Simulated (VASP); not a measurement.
Computed with PBEsol GGA, VASP's PBE PAW potentials (set 64) (plane waves; VASP 6.6.1).

Input for VASP

### INCAR
```
SYSTEM = MnAs
PREC = Accurate; ENCUT = 400; LREAL = .FALSE.
LASPH = .TRUE.
EDIFF = 1E-7; NELM = 100; ALGO = Normal
LMAXMIX = 4
ISMEAR = -5
GGA = PS
ISIF = 2
LWAVE = .FALSE.; LCHARG = .TRUE.; LORBIT = 11
NEDOS = 601
```

### POSCAR
```
MnAs
5.7867380
  0.5000000082   0.0000000000   0.0000000000
  0.0000000000   0.5000000082   0.0000000000
  0.0000000000   0.0000000000   0.5000000082
Mn As
1 1
Direct
  0.0000000000   0.0000000000   0.0000000000
  0.5000000000   0.5000000000   0.5000000000
```

### KPOINTS
```
K-points
0
gamma
14 14 14
```

POTCAR, in this order: Mn_pv As (PBE.64 set). Program: vasp_std.

Question: Predict the energy per atom (σ→0), band gap (on the k-mesh).

Answer: 
The energy per atom (σ→0) comes out as -7.425 eV/atom and the band gap (on the k-mesh) comes out as none (metal, semimetal or under 0.01 eV).

OSZICAR:
```
...
DAV:  10    -0.148511048174E+02   -0.13038E-04   -0.11416E-03  3305   0.576E-01    0.763E-02
DAV:  11    -0.148509822047E+02    0.12261E-03   -0.90240E-05  3408   0.129E-01    0.160E-02
DAV:  12    -0.148509840217E+02   -0.18170E-05   -0.58322E-06  3470   0.242E-02    0.606E-03
DAV:  13    -0.148509926547E+02   -0.86330E-05   -0.15795E-06  3484   0.107E-02    0.131E-03
DAV:  14    -0.148509932074E+02   -0.55269E-06   -0.11609E-07  2221   0.346E-03    0.373E-04
DAV:  15    -0.148509930596E+02    0.14784E-06   -0.35929E-09  1690   0.595E-04    0.129E-04
DAV:  16    -0.148509930952E+02   -0.35666E-07   -0.38633E-10  1665   0.217E-04
   1 F= -.14850993E+02 E0= -.14850993E+02  d E =0.000000E+00
```

The structure was generated: MnAs was put into the CsCl type type (Pm-3m), which need not be its known phase. It was relaxed first, which changed the volume by -36 %. The run is not spin-polarised, so no magnetic state was tried.
